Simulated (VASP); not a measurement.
```
VN
1.0
    0.00000     2.03795     2.03795
    2.03795     0.00000     2.03795
    2.03795     2.03795     0.00000
V N
1 1
Direct
  0.00000   0.00000   0.00000
  0.50000   0.50000   0.50000
```

These are PBEsol GGA, VASP's PBE PAW potentials (set 64) (plane waves; VASP) values and carry that method's errors. Run with 600 eV cut-off, 14×14×14 Γ-centred mesh, first-order Methfessel-Paxton smearing of 0.10 eV, potentials V_sv N.

Each relaxation starts from this cell; other phases were not tried.

Question: The cell is relaxed at 1 GPa. What happens?

Answer: The volume per atom goes from 8.46 to 8.44 Å³ (-0.3 %), and the cell becomes a = 4.0713 Å, b = 4.0713 Å, c = 4.0713 Å, α = 90.00°, β = 90.00°, γ = 90.00°, space group Fm-3m.

Question: The cell is relaxed at 10 GPa. What happens?

Answer: The volume per atom goes from 8.46 to 8.23 Å³ (-2.8 %), and the cell becomes a = 4.038 Å, b = 4.038 Å, c = 4.038 Å, α = 90.00°, β = 90.00°, γ = 90.00°, space group Fm-3m.

Failed runs are left out, and for metals the shear rows, which the mesh's noise covers.

The compound is VN in the rock salt structure, which distorts at low temperature. The run is not spin-polarised, so no magnetic state was tried. VASP warned that the highest band is occupied, so more bands are needed.
